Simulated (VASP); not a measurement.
Given:

```
Zr2N2S
1.0
    3.63212     0.00000     0.00000
   -1.81606     3.14550     0.00000
    0.00000     0.00000     6.46005
Zr S N
2 1 2
Cartesian
  1.81606   1.04850   1.91114
  0.00000   2.09700   4.54891
  0.00000   0.00000   0.00000
  0.00000   2.09700   2.36225
  1.81606   1.04850   4.09780
```

These are LDA (Ceperley-Alder, Perdew-Zunger), VASP's LDA PAW potentials (set 64) (plane waves; VASP 6.6.1) values and carry that method's errors. Settings: 400 eV cut-off, 5×5×3 Γ-centred mesh, Gaussian smearing of 0.010 eV, potentials Zr_sv S N.

At this cut-off the stress carries a Pulay error, which pulls relaxed volumes low. Energy and stress use the plane-wave basis of the starting cell.

The ions, cell shape and volume are relaxed. Give the cell that the relaxation ends in.

```
Zr2N2S
1.0
    3.56467     0.00000     0.00000
   -1.78234     3.08710     0.00000
    0.00000     0.00000     6.30320
Zr S N
2 1 2
Direct
  0.66667   0.33333   0.29375
  0.33333   0.66667   0.70625
  0.00000   0.00000   0.00000
  0.33333   0.66667   0.36445
  0.66667   0.33333   0.63555
```
Space group P-3m1 (164), at a tolerance of 0.03 Å.

How do energy and volume change from the first to the last step?

The energy (σ→0) changes by -31.7 meV/atom and the volume by -6.0 %, in 10 ionic steps.

The structure comes from a computed database's Zr2SN2 entry (P-3m1); how it stands against other phases isn't given here. This run relaxes it. Symmetry was kept, so distortions that lower it aren't found. The run is one of a series of settings (EDIFFG = -0.01, IBRION = 2, ISIF = 3, NSW = 50 against the base run), some of them coarse on purpose.
